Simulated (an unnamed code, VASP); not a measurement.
# GaHNCl (H-GaN-Cl chair monolayer): VASP beside the unnamed code, part 2 of 2

Wanted: the spread between two codes on one cell, functional and k mesh.  The cell is taken from a series of runs on this material, whose earlier steps may have relaxed or scaled it; both programs get it as it stands.

VASP 6.6.1 and the unnamed code.

So far: The starting structure; the unnamed code: relaxation, PBE with D3(BJ).

### 3. VASP: single point, PBE with D3(BJ)

Level of this step: PBE with D3(BJ); plane waves and PAW (Cl, N, Ga_d, H) (VASP).

The same cell, functional, mesh and smearing now go to VASP, with its own data sets and cutoff.

Lines of VASP's logs that name or quote its potential files are left out.

The input, INCAR:

```
SYSTEM = GaHNCl
PREC = Accurate
ENCUT = 520
EDIFF = 1E-06
NELM = 120
ISMEAR = -1
SIGMA = 0.05
LREAL = .FALSE.
ALGO = Normal
GGA = PE
IVDW = 12
NBANDS = 19
LORBIT = 11
LWAVE = .FALSE.
LCHARG = .FALSE.
ISIF = 2
LDIPOL = .TRUE.
IDIPOL = 3
DIPOL = 0.5 0.5 0.501
LVHAR = .TRUE.
LASPH = .TRUE.
GGA_COMPAT = .FALSE.
EFERMI = MIDGAP
NELMDL = -8
```

The input, POSCAR:

```
GaHNCl
1.0
    3.1845000000      0.0000000000      0.0000000000
   -1.5922500000      2.7578580000      0.0000000000
    0.0000000000      0.0000000000     38.8033330000
Cl N Ga H
1 1 1 1
Direct
    0.6666666667      0.3333333333      0.4497036376
    0.6666666667      0.3333333333      0.4942874366
    0.3333333333      0.6666666667      0.5108667598
    0.3333333333      0.6666666667      0.5502963624
```

The input, KPOINTS:

```
Automatic mesh
0
Gamma
12 12 1
0 0 0
```

Potentials, in the order of the species: Cl, N, Ga_d and H (PBE family, release 64).

Run with:

```console
$ mpirun -np 1 vasp_std
```

Numbers of over 12 decimals in the logs are rounded to 6 here.

Log:

```text
[banner, memory and clock lines left out]
running    1 mpi-ranks, on    1 nodes
 distrk:  each k-point on    1 cores,    1 groups
 distr:  one band on    1 cores,    1 groups

 POSCAR found type information on POSCAR ClN GaH
 POSCAR found :  4 types and       4 ions
 LDA part: xc-table for (Slater+PW92), standard interpolation
 POSCAR, INCAR and KPOINTS ok, starting setup
 FFT: planning ... GRIDC
 FFT: planning ... GRID_SOFT
 FFT: planning ... GRID
 WAVECAR not read
 entering main loop
       N       E                     dE             d eps       ncg     rms          rms(c)
DAV:   1     0.193900567568E+03    0.19390E+03   -0.10382E+04   882   0.105E+03
DAV:   2     0.175379550753E+02   -0.17636E+03   -0.16539E+03   984   0.221E+02
DAV:   3    -0.160890463143E+02   -0.33627E+02   -0.32934E+02   934   0.101E+02
DAV:   4    -0.174592801308E+02   -0.13702E+01   -0.13670E+01  1134   0.247E+01
DAV:   5    -0.174740132114E+02   -0.14733E-01   -0.14721E-01   973   0.238E+00
DAV:   6    -0.174746254040E+02   -0.61219E-03   -0.61217E-03  1074   0.433E-01
DAV:   7    -0.174746369231E+02   -0.11519E-04   -0.11518E-04  1003   0.486E-02
DAV:   8    -0.174746372343E+02   -0.31118E-06   -0.31133E-06   874   0.102E-02    0.144E+01
DAV:   9    -0.158602136481E+02    0.16144E+01   -0.65085E+00  1043   0.271E+01    0.746E+00
DAV:  10    -0.157525688902E+02    0.10764E+00   -0.12404E+00   855   0.778E+00    0.333E+00
DAV:  11    -0.157588129384E+02   -0.62440E-02   -0.25775E-01   961   0.341E+00    0.791E-01
DAV:  12    -0.157490340194E+02    0.97789E-02   -0.36785E-02   995   0.181E+00    0.477E-01
DAV:  13    -0.157483917777E+02    0.64224E-03   -0.12727E-02   970   0.809E-01    0.175E-01
DAV:  14    -0.157477838101E+02    0.60797E-03   -0.15597E-03   964   0.526E-01    0.525E-02
[...]
DAV:  20    -0.157480981916E+02   -0.64604E-04   -0.21276E-06   808   0.133E-02    0.194E-03
DAV:  21    -0.157481556381E+02   -0.57447E-04   -0.13732E-06   780   0.692E-03    0.876E-04
DAV:  22    -0.157481860699E+02   -0.30432E-04   -0.64253E-07   755   0.337E-03    0.775E-04
DAV:  23    -0.157481984423E+02   -0.12372E-04   -0.23862E-07   814   0.256E-03    0.432E-04
DAV:  24    -0.157482061250E+02   -0.76826E-05   -0.19709E-07   744   0.168E-03    0.264E-04
DAV:  25    -0.157482099221E+02   -0.37971E-05   -0.65431E-08   754   0.103E-03    0.157E-04
DAV:  26    -0.157482109759E+02   -0.10538E-05   -0.11149E-08   747   0.634E-04    0.949E-05
DAV:  27    -0.157482113882E+02   -0.41236E-06   -0.20040E-09   645   0.400E-04
   1 F= -.16264921E+02 E0= -.16264921E+02  d E =-.912991E-09
```

OUTCAR, selected parts (step 3):

```text
ion  position               nearest neighbor table
   1  0.667  0.333  0.450-   2 1.73
   2  0.667  0.333  0.494-   1 1.73   3 1.95   3 1.95   3 1.95
   3  0.333  0.667  0.511-   4 1.53   2 1.95   2 1.95   2 1.95
   4  0.333  0.667  0.550-   3 1.53

  LATTYP: Found a hexagonal cell.
 ALAT       =     3.1845000000
 C/A-ratio  =    12.1850629612

 Subroutine GETGRP returns: Found  6 space group operations
 (whereof  6 operations were pure point group operations)

The static configuration has the point symmetry C_3v.

 Found     19 irreducible k-points:

   k-points           NKPTS =     19   k-points in BZ     NKDIM =     19   number of bands    NBANDS=     19

   dimension x,y,z NGX =    24 NGY =   24 NGZ =  294
   dimension x,y,z NGXF=    48 NGYF=   48 NGZF=  588

   ENCUT  =  520.0 eV  38.22 Ry    6.18 a.u.   5.92  5.92 72.15*2*pi/ulx,y,z

   NELECT =      26.0000    total number of electrons

 k-points in reciprocal lattice and weights: Automatic mesh
   0.00000000  0.00000000  0.00000000       0.007
   0.08333333  0.00000000  0.00000000       0.042
   0.16666667  0.00000000  0.00000000       0.042
   0.25000000  0.00000000  0.00000000       0.042
   0.33333333  0.00000000  0.00000000       0.042
   0.41666667  0.00000000  0.00000000       0.042
   0.50000000  0.00000000  0.00000000       0.021
   0.08333333  0.08333333  0.00000000       0.042
   0.16666667  0.08333333  0.00000000       0.083
[...]
0.33333333  0.25000000  0.00000000       0.083
   0.33333333  0.33333333  0.00000000       0.014

 dipolmoment           0.000000      0.000000      0.042421 electrons x Angstroem

 average (electrostatic) potential at core
       1-100.0403       2 -73.6649       3 -73.8010       4 -39.4844

 E-fermi :  -3.0617

 k-point     1 :       0.0000    0.0000    0.0000
  band No.  band energies     occupation
    ...
      9      -7.5677      2.00000
     10      -7.3290      2.00000
     11      -7.3290      2.00000
     12      -3.9854      2.00000
     13      -3.9854      2.00000
     14      -2.1997      0.00000
     15      -0.7796      0.00000
     16       0.9158      0.00000
     17       1.1087      0.00000
     18       1.2442      0.00000
    ...

 k-point     2 :       0.0833    0.0000    0.0000
  band No.  band energies     occupation
    ...
      9      -7.7560      2.00000
     10      -7.4968      2.00000
     11      -7.4140      2.00000
     12      -4.2832      2.00000
     13      -4.0582      2.00000
     14      -1.9744      0.00000
     15      -0.5542      0.00000
     16       1.0502      0.00000
     17       1.2463      0.00000
     18       1.3764      0.00000
    ...

 k-point     3 :       0.1667    0.0000    0.0000
  band No.  band energies     occupation
    ...
      9      -8.6222      2.00000
     10      -7.6382      2.00000
     11      -7.4439      2.00000
     12      -4.9893      2.00000
     13      -4.2494      2.00000
     14      -1.6020      0.00000
     15       0.0552      0.00000
     16       1.4457      0.00000
     17       1.6394      0.00000
     18       1.7464      0.00000
    ...

 Edisp (eV)   -0.51671

  Total       2.88414     2.88414     3.61977     0.00000     0.00000     0.00000
  in kB      13.55954    13.55954    17.01802     0.00000     0.00000     0.00000
  external pressure =       14.71 kB  Pullay stress =        0.00 kB

  energy-cutoff  :      520.00
  volume of cell :      340.79
      direct lattice vectors                 reciprocal lattice vectors
     3.184500000  0.000000000  0.000000000     0.314021039  0.181300125  0.000000000
    -1.592250000  2.757858000  0.000000000     0.000000000  0.362600250  0.000000000
     0.000000000  0.000000000 38.803333000     0.000000000  0.000000000  0.025770982

 POSITION                                       TOTAL-FORCE (eV/Angst)
 -----------------------------------------------------------------------------------
      1.59225      0.91929     17.45000         0.000000      0.000000     -1.305365
      1.59225      0.91929     19.18000        -0.000000      0.000000      0.002026
     -0.00000      1.83857     19.82333        -0.000000     -0.000000      0.935169
     -0.00000      1.83857     21.35333         0.000000     -0.000000      0.368169
 -----------------------------------------------------------------------------------
    total drift:                                0.000000     -0.000001      0.001365

  FREE ENERGIE OF THE ION-ELECTRON SYSTEM (eV)
  ---------------------------------------------------
  free  energy   TOTEN  =       -16.2649208288 eV

  energy  without entropy=      -16.2649208279  energy(sigma->0) =      -16.26492083

 vacuum level on the upper side and lower side of the slab         1.799         0.925

 total charge
# of ion       s       p       d       tot
------------------------------------------
    1        1.614   3.477   0.000   5.091
    2        1.236   2.496   0.000   3.732
    3        0.834   0.952  10.132  11.918
    4        0.546   0.011   0.000   0.557
--------------------------------------------------
tot          4.230   6.935  10.132  21.298

[... 3 further parts left out ...]
```

The gap is read on the k-mesh alone, so it is an upper bound where the band edges lie off the mesh.

### 4. Comparison

Known differences besides the PAW data sets themselves: the unnamed code cuts the interaction across the vacuum, VASP repeats the sheet with a dipole correction; the cutoff is 420 eV in the unnamed code and 520 eV in VASP. Total energies have different zeros and are not compared.

Forces (eV/Å; atoms numbered as in POSCAR):

```
atom       unnamed x, y, z          VASP x, y, z
 Cl1  0.000, 0.000, -1.437  0.000, 0.000, -1.305
  N2   0.000, 0.000, 0.167   0.000, 0.000, 0.002
 Ga3   0.000, 0.000, 0.867   0.000, 0.000, 0.935
  H4   0.000, 0.000, 0.403   0.000, 0.000, 0.368
```

The forces differ by 65 meV/Å r.m.s., which is 13.6 % of the r.m.s. force of 0.48 eV/Å (both taken over all components).

### 5. Outcome

```
r.m.s. force difference (single point, PBE with D3(BJ)) : 14 % of the r.m.s. force
```

What this shows: The r.m.s. force difference is 14 % of the r.m.s. force (single point, PBE with D3(BJ)), beyond the 3 % picked in this series as the mark of a large difference. No further run finished for the single point, PBE with D3(BJ) pair, so its cause stays open. 1 further run on this material is not shown. How closely two codes agree says nothing of how well the functional describes the real material.

[Lines on the potential files, build, host, timing and source positions are cut from VASP's logs without a mark.]

[Logs are printed without paths, hosts, clocks, repeated set-up lines and the standing remarks that a program may print on its own settings, such as how far it seeks lower states.]

[Hosts, paths, dates, database ids (printed as entryN), source tags and the programs' standing remarks are cut or masked in the printed files.]
